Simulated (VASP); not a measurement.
# ScPt (Pm-3m) in VASP: notebook, part 2 of 2

VASP 6.6.1. The steps go on from the part before.

## Step 3: Single point, PBEsol (17.38 Å³/atom)

This run uses another cell than the first one, of 17.38 Å³/atom.

Contents of INCAR:

```
PREC = Accurate ; ENCUT = 500
EDIFF = 1E-6 ; ISMEAR = 0
SIGMA = 0.05 ; LREAL = False
LASPH = True ; NELM = 120
ALGO = Normal ; ISIF = 2
LWAVE = False ; LCHARG = False
GGA = PS ; NBANDS = 18
GGA_COMPAT = False
```

Contents of KPOINTS:

```
Automatic mesh
0
Gamma
  10 10 10
```

Contents of POSCAR:

```
ScPt
1.0
    3.2635420294      0.0000000000      0.0000000000
    0.0000000000      3.2635420294      0.0000000000
    0.0000000000      0.0000000000      3.2635420294
Sc Pt
1 1
Direct
    0.0000000000      0.0000000000      0.0000000000
    0.5000000000      0.5000000000      0.5000000000
```

Potentials or basis: VASP PAW PBE potentials, release 64 (Sc_sv, Pt).

On the command line:

```sh
$ cat potpaw_PBE.64/Sc_sv/POTCAR potpaw_PBE.64/Pt/POTCAR > POTCAR
$ mpirun -np 1 vasp_std > vasp.out
```

OUTCAR:

```text
PREC = Accurate
   ENCUT = 500
   EDIFF = 1E-6
   ISMEAR = 0
   LREAL = False
   LASPH = True
   NELM = 120
   ISIF = 2
   GGA = PS

 ion  position               nearest neighbor table
   1  0.000  0.000  0.000-   2 2.83   2 2.83   2 2.83   2 2.83   2 2.83   2 2.83   2 2.83   2 2.83

   2  0.500  0.500  0.500-   1 2.83   1 2.83   1 2.83   1 2.83   1 2.83   1 2.83   1 2.83   1 2.83

  LATTYP: Found a simple cubic cell.
 ALAT       =     3.2635420294

  Lattice vectors:

 A1 = (   3.2635420294,   0.0000000000,   0.0000000000)
 A2 = (   0.0000000000,   3.2635420294,   0.0000000000)
 A3 = (   0.0000000000,   0.0000000000,   3.2635420294)

Analysis of symmetry for initial positions (statically):
=====================================================================
 Subroutine PRICEL returns:
 Original cell was already a primitive cell.

 Routine SETGRP: Setting up the symmetry group for a
 simple cubic supercell.

 Subroutine GETGRP returns: Found 48 space group operations
 (whereof 48 operations were pure point group operations)
 out of a pool of 48 trial point group operations.

The static configuration has the point symmetry O_h .

Analysis of symmetry for dynamics (positions and initial velocities):
=====================================================================
 Subroutine PRICEL returns:
 Original cell was already a primitive cell.

 Routine SETGRP: Setting up the symmetry group for a
 simple cubic supercell.

 Subroutine GETGRP returns: Found 48 space group operations
 (whereof 48 operations were pure point group operations)
 out of a pool of 48 trial point group operations.

The dynamic configuration has the point symmetry O_h .

 Subroutine INISYM returns: Found 48 space group operations
 (whereof 48 operations are pure point group operations),
 and found     1 'primitive' translations

[... 102 lines left out ...]
   POTIM  = 0.5000    time-step for ionic-motion
   TEBEG  =    0.0;   TEEND  =   0.0 temperature during run
   PSTRESS=    0.0 pullay stress
   NELECT =      21.0000    total number of electrons
   NUPDOWN=      -1.0000    fix difference up-down
   EMIN   =  10.00;   EMAX   =-10.00  energy-range for DOS
   EFERMI =   0.00;   METHOD = LEGACY
   ISMEAR =     0;   SIGMA  =   0.05  broadening in eV -4-tet -1-fermi 0-gaus
   EFERMI_NEDOS =   21; number of points for ismear=-14 and -15
   IALGO  =     38    algorithm
   IMIX   =      4    mixing-type and parameters
     AMIX     =   0.40;   BMIX     =  1.00
     AMIX_MAG =   1.60;   BMIX_MAG =  1.00
  volume/ion in A,a.u.               =      17.38       117.28
  Fermi-wavevector in a.u.,A,eV,Ry     =   1.383966  2.615316 26.060076  1.915362
  Thomas-Fermi vector in A             =   2.508514
   LORBIT       =      0    0 simple, 1 ext, 2 COOP (PROOUT), +10 PAW based schemes
   GGA     = PS    functional components
   LHFCALC =     F    Hartree Fock is set to
   AEXX    =    0.0000 exact exchange contribution
   IVDW    =     0    specifies the selected vdW correction
   LEPSILON=     F    determine dielectric tensor
   LRPA    =     F    only Hartree local field effects (RPA)
 non-spin polarized calculation
 Gauss-broadening in eV      SIGMA  =   0.05
  energy-cutoff  :      500.00
  volume of cell :       34.76
 maximum number of plane-waves:       912
 NGX is ok and might be reduce to    24
   NGX = 11   NGY = 11   NGZ = 11

 number of electron      20.9999993 magnetization

 Free energy of the ion-electron system (eV)
  ---------------------------------------------------
  ext. energy  EPLUGINS =         0.00000000
  ---------------------------------------------------
  free energy    TOTEN  =       -15.95648300 eV

  energy without entropy =      -15.95457179  energy(sigma->0) =      -15.95552740

 E-fermi :   8.0064     XC(G=0): -12.1461

 val. band max:        7.9838416324   @ k =   0.5000   0.5000   0.1000
 cond. band min:       8.0092124156   @ k =   0.4000   0.0000   0.0000
 fundamental gap:      0.0253707831
 Fermi energy:         8.0063826309

 k-point     1 :       0.0000    0.0000    0.0000
  band No.  band energies     occupation
      1     -41.6229      2.00000
      2     -20.2420      2.00000
      3     -20.2420      2.00000
      4     -20.2420      2.00000
      5      -0.2100      2.00000
      6       2.6926      2.00000
[... 481 lines left out ...]
      5       1.5355      2.00000
      6       3.3520      2.00000
[... 10 lines left out ...]
     17      17.6004      0.00000
     18      18.3761      0.00000

 [... further k-points ...]
[... 5 lines left out ...]
  --------------------------------------------------------------------------------------
  -------------------------------------------------------------------------------------
  Total       -0.0358848     -0.0358848     -0.0358848      0.0000000      0.0000000     -0.0000000
  in kB       -1.6540693     -1.6540693     -1.6540693      0.0000000      0.0000000     -0.0000000
  external PRESSURE =      -1.6540693 kB  Pullay stress =       0.0000000 kB

 VOLUME and BASIS-vectors are now :
 -----------------------------------------------------------------------------
  energy-cutoff  :      500.00
  volume of cell :       34.76
      direct lattice vectors                 reciprocal lattice vectors
     3.263542029  0.000000000  0.000000000     0.306415542  0.000000000  0.000000000
     0.000000000  3.263542029  0.000000000     0.000000000  0.306415542  0.000000000
     0.000000000  0.000000000  3.263542029     0.000000000  0.000000000  0.306415542

 POSITION                                       TOTAL-FORCE (eV/Angst)
 -----------------------------------------------------------------------------------
      0.00000      0.00000      0.00000         0.000000      0.000000      0.000000
      1.63177      1.63177      1.63177         0.000000      0.000000      0.000000
 -----------------------------------------------------------------------------------
    total drift:                                0.000000      0.000000     -0.000000

  FREE ENERGIE OF THE ION-ELECTRON SYSTEM (eV)
  ---------------------------------------------------
  free  energy   TOTEN  =       -15.9564830013 eV

  energy  without entropy=      -15.9545717892  energy(sigma->0) =      -15.95552740
```

OSZICAR:

```text
N       E                     dE             d eps       ncg     rms          rms(c)
DAV:   1     0.154273755985E+03    0.15427E+03   -0.93697E+03  2040   0.117E+03
DAV:   2    -0.990405805974E+01   -0.16418E+03   -0.15824E+03  2064   0.344E+02
DAV:   3    -0.172188144736E+02   -0.73148E+01   -0.69087E+01  2516   0.739E+01
DAV:   4    -0.173888993493E+02   -0.17008E+00   -0.16949E+00  2846   0.113E+01
DAV:   5    -0.173910923217E+02   -0.21930E-02   -0.21927E-02  2550   0.105E+00    0.102E+01
DAV:   6    -0.161851819476E+02    0.12059E+01   -0.17295E+00  2788   0.182E+01    0.410E+00
DAV:   7    -0.159772747121E+02    0.20791E+00   -0.74006E-01  2898   0.757E+00    0.102E+00
DAV:   8    -0.159617852614E+02    0.15489E-01   -0.58300E-02  3066   0.204E+00    0.582E-01
DAV:   9    -0.159574612694E+02    0.43240E-02   -0.20230E-02  2524   0.207E+00    0.258E-01
DAV:  10    -0.159565473042E+02    0.91397E-03   -0.52985E-03  2668   0.972E-01    0.577E-02
DAV:  11    -0.159564858232E+02    0.61481E-04   -0.20878E-04  3018   0.179E-01    0.115E-02
DAV:  12    -0.159564829220E+02    0.29012E-05   -0.15737E-05  3090   0.440E-02    0.337E-03
DAV:  13    -0.159564830013E+02   -0.79287E-07   -0.59562E-07  1192   0.106E-02
   1 F= -.15956483E+02 E0= -.15955527E+02  d E =-.191121E-02
```

Wall time 17 s (1 thread of Intel Xeon 8481C, shared host); peak memory 0.16 GiB.

Results:

| Item | Value |
| --- | --- |
| Free energy | -15.9565 eV |
| Pressure | -0.2 GPa |
| Band gap on the k mesh | zero (an odd number of electrons rules out a gap without spin polarisation) |

Caveat: the PAW data sets were made with another functional, which shifts forces and pressure a little; spin-orbit coupling is left out, which moves the levels of the heavy elements.

## Step 4: Single point, PBEsol (17.34 Å³/atom)

This run uses another cell than the first one, of 17.34 Å³/atom.

Contents of INCAR:

```
SYSTEM = ScPt
ALGO = Normal
EDIFF = 1E-6
ENCUT = 500
GGA = PS
GGA_COMPAT = .FALSE.
ISIF = 2
ISMEAR = 0
LASPH = .TRUE.
LCHARG = .FALSE.
LREAL = .FALSE.
LWAVE = .FALSE.
NBANDS = 18
NELM = 120
PREC = Accurate
SIGMA = 0.05
```

Contents of KPOINTS:

```
k-points
0
G
  10 10 10
  0 0 0
```

Contents of POSCAR:

```
ScPt
1.0
    3.2612512362      0.0000000000      0.0000000000
    0.0000000000      3.2612512362      0.0000000000
    0.0000000000      0.0000000000      3.2612512362
Sc Pt
1 1
Direct
    0.0000000000      0.0000000000      0.0000000000
    0.5000000000      0.5000000000      0.5000000000
```

On the command line:

```sh
$ cat potpaw_PBE.64/Sc_sv/POTCAR potpaw_PBE.64/Pt/POTCAR > POTCAR
$ mpirun -np 1 vasp_std > vasp.out
```

It took 16 s on 1 thread of Intel Xeon 8481C, shared host; peak memory 0.16 GiB.

It converged, with:

```
Free energy            : -15.9564 eV
Pressure               : 0.2 GPa
Band gap on the k mesh : zero (an odd number of electrons rules out a gap without spin polarisation)
```

Levels at points of the mesh, in eV from the Fermi level:
```
           k point  band 7  band 8  band 9  band 10  band 11  band 12  band 13  band 14
(0.00, 0.00, 0.00)   -5.33   -2.90   -2.90    -2.90     1.43     1.43     3.48     3.48
(0.50, 0.00, 0.00)   -3.43   -3.29   -3.29    -2.49    -0.94    -0.17     1.16     1.16
(0.50, 0.50, 0.00)   -3.96   -3.96   -1.64    -0.85     0.23     0.23     1.95     3.54
(0.50, 0.50, 0.50)   -4.40   -1.58   -1.58    -1.48    -1.48    -1.48     3.06     3.71
```

Caveat: the PAW data sets were made with another functional, which shifts forces and pressure a little; spin-orbit coupling is left out, which moves the levels of the heavy elements.

## Step 5: The runs side by side

```tsv
cell	gap on the mesh (eV)	pressure (GPa)
a = 3.302 Å, 2 atoms	none	-5.1
a = 3.264 Å, 2 atoms	none	-0.2
a = 3.261 Å, 2 atoms	none	0.2
```

Alike in all rows: task single point; level PBEsol; potentials or basis VASP PAW PBE potentials, release 64 (Sc_sv, Pt); no spin polarisation; k mesh 10 × 10 × 10; cutoff (eV) 500; smearing gaussian 0.05 eV.

Caveats: the PAW data sets were made with another functional, which shifts forces and pressure a little; spin-orbit coupling is left out, which moves the levels of the heavy elements; the cell stands under tension (at least some runs).

Absolute energies hang on the potentials; compare differences alone.

The gap in the log of VASP goes by the Fermi energy; the results here count the filled bands.